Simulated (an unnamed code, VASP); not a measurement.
# Ta2O5 in two plane-wave programs, part 2 of 2

Aim: how closely do two programs agree when they are given the same cell, functional and k mesh? Of the first pair: The structure shown is frame 150 of the unnamed code's trajectory.

VASP 6.6.1 and the unnamed code.

So far. Step 4 (Differences): The forces differ by 197 meV/Å r.m.s., which is 7.8 % of the r.m.s. force of 2.534 eV/Å (both taken over all components). Step 5 (unnamed code: dynamics, r2SCAN): This is the run of step 2 again, met here at its other cell.

### Step 6. VASP: single point, r2SCAN, pair 2

Level of this step: r2SCAN; plane waves and PAW (O, Ta_pv) (VASP).

The same cell, functional, mesh and smearing now go to VASP, with its own data sets.

INCAR reads:

```
SYSTEM = Ta2O5
PREC = Accurate
ENCUT = 580
EDIFF = 1E-06
NELM = 120
ISMEAR = -1
SIGMA = 0.22
LREAL = Auto
ALGO = Normal
METAGGA = R2SCAN
LASPH = .TRUE.
NBANDS = 432
LORBIT = 11
LWAVE = .FALSE.
LCHARG = .FALSE.
ISIF = 2
GGA_COMPAT = .FALSE.
EFERMI = MIDGAP
LMIXTAU = .TRUE.
NCORE = 2
```

POSCAR reads:

```
Ta2O5
1.0
   11.1116000000      0.0000000000      0.0000000000
    0.0000000000     11.1116000000      0.0000000000
    0.0000000000      0.0000000000     11.1116000000
O Ta
70 28
Direct
    0.9675474279      0.9371827640      0.8395730588
    0.4687893733      0.0242449332      0.3340653011
    0.4132618165      0.4879585298      0.2950070197
    0.2917671622      0.0259548580      0.5616652867
    0.7614564959      0.6477015011      0.3877929371
    0.9796608949      0.5760646532      0.0463479607
    0.4973181180      0.5683249937      0.5001079952
    0.0332085388      0.0037798337      0.3797832895
    0.1368839771      0.5784945462      0.1441736564
    0.7597465712      0.9679974081      0.3660138954
    0.6326721624      0.7867453832      0.5109075201
    0.8807012491      0.1106051334      0.5676950214
    0.1925015299      0.5857842255      0.5939738651
    0.5223370172      0.2369595738      0.5739947442
    0.5654451204      0.7638863890      0.7634364088
    0.7684761870      0.9418985565      0.1442096548
    0.7668562583      0.3957125886      0.5299866806
    0.7709060801      0.3060765326      0.7088988085
    0.4004823788      0.5363763994      0.7121386659
    0.3432448972      0.2096007776      0.7218582382
    0.1382339177      0.3018467187      0.2731379819
    0.2727779978      0.4243313294      0.1311602289
    0.2618884769      0.6096331761      0.9351128550
    0.8033946506      0.1547031931      0.9388386911
    0.2794377047      0.7974549120      0.7839555060
    0.0989956442      0.9177796177      0.6709204795
    0.4115518917      0.1056553512      0.0552575687
    0.1124410526      0.7682961950      0.9841066993
    0.5445660391      0.2839375067      0.9301090752
    0.6838799093      0.1590230030      0.4318909968
[... 62 atom lines left out ...]
    0.0078296555      0.6536412398      0.2254400806
    0.6644407646      0.5157673062      0.4508801613
    0.7348176680      0.5015479319      0.1445336405
    0.1323841751      0.4354908384      0.0078656539
    0.0006299723      0.0526476835      0.9484682674
    0.4600597574      0.8547823896      0.8771014075
```

KPOINTS reads:

```
Automatic mesh
0
Gamma
1 1 1
0 0 0
```

Potentials, in the order of the species: O and Ta_pv (PBE family, release 64).

Launch:

```
mpirun -np 8 vasp_gam
```

What it wrote:

```text
[banner, memory and clock lines left out]
running    8 mpi-ranks, on    1 nodes
[...]
[... a notice as in an earlier step ...]

 LDA part: xc-table for (None), standard interpolation
 POSCAR, INCAR and KPOINTS ok, starting setup
[...]
entering main loop
       N       E                     dE             d eps       ncg     rms          rms(c)
DAV:   1     0.855647444511E+04    0.85565E+04   -0.49655E+05   864   0.199E+03
DAV:   2    -0.134853915565E+04   -0.99050E+04   -0.95114E+04  1000   0.563E+02
DAV:   3    -0.243866967451E+04   -0.10901E+04   -0.10810E+04   960   0.181E+02
DAV:   4    -0.247075845630E+04   -0.32089E+02   -0.31905E+02  1008   0.323E+01
[...]
DAV:  22    -0.202823706354E+04   -0.16161E-04   -0.19724E-05   840   0.115E-02    0.215E-03
DAV:  23    -0.202823706835E+04   -0.48078E-05   -0.45974E-06   856   0.556E-03    0.141E-03
DAV:  24    -0.202823706910E+04   -0.75316E-06   -0.12449E-06   560   0.302E-03
   1 F= -.20282371E+04 E0= -.20280556E+04  d E =-.362876E+00
```

OUTCAR, selected parts (step 6):

```text
  FREE ENERGIE OF THE ION-ELECTRON SYSTEM (eV)
  ---------------------------------------------------
  free  energy   TOTEN  =     -2028.2370691003 eV

  energy  without entropy=    -2027.8741928619  energy(sigma->0) =    -2028.05563098

[... 1 part as in an earlier step ...]
```

The run ends at a pressure of 4.12 GPa, with forces up to 16 eV/Å.

### Step 7. Comparison

What differs besides the data sets and the points named for the pairs above, as far as they apply: the data sets hold 784 valence electrons in the unnamed code (on its default PAW (the set named soft_2) files) and 728 in VASP. Total energies have different zeros and are not compared.

Forces on 8 of the 98 atoms, those with the largest forces and the largest differences (eV/Å; atoms numbered as in POSCAR):

```csv
atom,"unnamed code x, y, z","VASP x, y, z"
O8,"-0.813, 1.746, 6.834","-0.908, 1.865, 7.041"
O19,"11.672, -8.405, 0.570","12.883, -9.505, 0.559"
O28,"-8.095, 2.005, -3.934","-8.431, 2.097, -4.073"
O45,"2.740, 1.283, 3.148","3.201, 1.292, 3.558"
Ta73,"-11.823, 8.072, 1.414","-12.941, 9.043, 1.687"
Ta77,"3.098, -4.116, -5.908","2.998, -4.110, -5.990"
Ta90,"5.704, -3.949, 3.854","6.019, -4.054, 4.121"
Ta95,"2.789, 3.589, 5.255","2.845, 3.612, 5.364"
```

The forces differ by 180 meV/Å r.m.s., which is 7.1 % of the r.m.s. force of 2.537 eV/Å (both taken over all components).

### Step 8. The unnamed code: dynamics, r2SCAN

One frame of this run of dynamics is then solved in both programs, so the motion causes no difference.

The structure compared here is frame 350 of the unnamed code's trajectory.

This is the run of step 2 again, met here at its other cell.

### Step 9. VASP: single point, r2SCAN, pair 3

The same cell, functional, mesh and smearing now go to VASP, with its own data sets.

INCAR is that of step 6.

POSCAR reads:

```
Ta2O5
1.0
   11.1116000000      0.0000000000      0.0000000000
    0.0000000000     11.1116000000      0.0000000000
    0.0000000000      0.0000000000     11.1116000000
O Ta
70 28
Direct
    0.9568378991      0.9833507326      0.8041146190
    0.4461103711      0.0064257173      0.3575542676
    0.4721192268      0.4320709889      0.2913171820
    0.3136362000      0.0323445768      0.5971237266
    0.8170740487      0.6511213507      0.4167716620
    0.9190935599      0.5847942691      0.9847006732
    0.5439360668      0.6084632276      0.4316210087
    0.0461679686      0.0431980993      0.4093919868
    0.1222146226      0.5735447640      0.1469635336
    0.7279779690      0.9184095900      0.4075920659
    0.7120486699      0.7472371216      0.5945138414
    0.8676518233      0.1241945354      0.5847942691
    0.1671226466      0.5939738651      0.6416717664
    0.5143273696      0.2310198351      0.5878541344
    0.5314266172      0.7641563771      0.8057345477
    0.7745059217      0.9274091940      0.1756182728
    0.7556967493      0.4036322402      0.4960581734
    0.7980848843      0.3357752259      0.7327477591
    0.4366607869      0.5586054214      0.6690305627
    0.3504445804      0.2449692214      0.7475971057
    0.0951258145      0.2887072969      0.1966413478
    0.2626084452      0.4164116779      0.1140609813
    0.2590985997      0.5881241225      0.9001943914
    0.8044746031      0.1406638108      0.9633176140
    0.2798876849      0.8240037438      0.7378775334
    0.1361640088      0.9160696929      0.6016235286
    0.4250512977      0.0170992476      0.0388782894
    0.0748227078      0.7503869830      0.0039058281
    0.5335865222      0.2733179740      0.9581878397
    0.6715504518      0.1657727060      0.4399906404
[... 62 atom lines left out ...]
    0.0205190972      0.6686705785      0.2696281364
    0.6941394579      0.5305266568      0.4256812700
    0.8018647180      0.5073076785      0.0994456244
    0.1064653155      0.4141617769      0.0172252421
    0.9927103207      0.0557975449      0.9423485367
    0.4524100940      0.8809712373      0.9110299147
```

KPOINTS is that of step 6.

Launch:

```
mpirun -np 8 vasp_gam
```

What it wrote:

```text
[... set-up lines as in an earlier step ...]
 entering main loop
       N       E                     dE             d eps       ncg     rms          rms(c)
DAV:   1     0.850135879404E+04    0.85014E+04   -0.49609E+05   864   0.199E+03
DAV:   2    -0.135408954746E+04   -0.98554E+04   -0.94521E+04  1000   0.563E+02
DAV:   3    -0.244580478837E+04   -0.10917E+04   -0.10823E+04   952   0.180E+02
DAV:   4    -0.247867923913E+04   -0.32874E+02   -0.32678E+02  1016   0.325E+01
[...]
DAV:  22    -0.202943258925E+04   -0.14999E-04   -0.15674E-05   848   0.986E-03    0.315E-03
DAV:  23    -0.202943259179E+04   -0.25405E-05   -0.34211E-06   824   0.461E-03    0.125E-03
DAV:  24    -0.202943259255E+04   -0.75570E-06   -0.99741E-07   520   0.255E-03
   1 F= -.20294326E+04 E0= -.20290939E+04  d E =-.677356E+00
```

Hardware: 8 MPI ranks of Intel Xeon Platinum 8559C (Emerald Rapids), shared host.

From OUTCAR (step 9):

```text
  FREE ENERGIE OF THE ION-ELECTRON SYSTEM (eV)
  ---------------------------------------------------
  free  energy   TOTEN  =     -2029.4325925467 eV

  energy  without entropy=    -2028.7552365158  energy(sigma->0) =    -2029.09391453

[... 1 part as in an earlier step ...]
```

The run ends at a pressure of -1.95 GPa, with forces up to 8.5 eV/Å.

### Step 10. Side by side

What differs besides the data sets and the points named for the pairs above, as far as they apply: the data sets hold 784 valence electrons in the unnamed code (on its default PAW (the set named soft_2) files) and 728 in VASP. Total energies have different zeros and are not compared.

Forces on 9 of the 98 atoms, those with the largest forces and the largest differences (eV/Å; atoms numbered as in POSCAR):

```csv
atom,"unnamed code x, y, z","VASP x, y, z"
O14,"0.957, 4.197, -3.271","1.200, 4.722, -3.577"
O26,"-0.427, -1.533, -4.102","-0.263, -1.636, -4.366"
Ta71,"1.213, -2.705, 3.197","1.047, -3.066, 3.566"
Ta72,"1.994, 2.857, -5.054","1.902, 2.838, -5.031"
Ta84,"-5.811, 1.042, 3.450","-5.820, 1.336, 3.394"
Ta89,"2.076, -1.333, -6.538","1.966, -1.386, -6.752"
Ta93,"-2.256, -2.705, -4.974","-2.283, -2.656, -5.002"
Ta94,"-0.686, 4.280, -7.178","-0.738, 4.283, -7.259"
Ta97,"0.511, 4.867, 6.178","0.373, 4.874, 6.440"
```

The forces differ by 105 meV/Å r.m.s., which is 4.9 % of the r.m.s. force of 2.130 eV/Å (both taken over all components).

### Step 11. Outcome

```
r.m.s. force difference (single point, r2SCAN, pair 1) : 7.8 % of the r.m.s. force
r.m.s. force difference (single point, r2SCAN, pair 2) : 7.1 % of the r.m.s. force
r.m.s. force difference (single point, r2SCAN, pair 3) : 4.9 % of the r.m.s. force
```

In words: The r.m.s. force difference is 7.8 % of the r.m.s. force (single point, r2SCAN, pair 1), beyond the 3 % picked in this series as the mark of a large difference. The data sets hold unlike numbers of valence electrons (784 in the unnamed code and 728 in VASP), so part of the differences may come from the potentials. What causes the difference of the single point, r2SCAN, pair 1 pair stays open here. What causes the difference of the single point, r2SCAN, pair 2 pair stays open here. What causes the difference of the single point, r2SCAN, pair 3 pair stays open here. How closely two codes agree says nothing of how well the functional describes the real material.

[Lines on the potential files, build, host, timing and source positions are cut from VASP's logs without a mark.]

[Logs are printed without paths, hosts, clocks, repeated set-up lines and the standing remarks that a program may print on its own settings, such as how far it seeks lower states.]

[Hosts, paths, dates, database ids (printed as entryN), source tags and the programs' standing remarks are cut or masked in the printed files.]

[VASP runs that did not converge can be left out without a line of their own.]
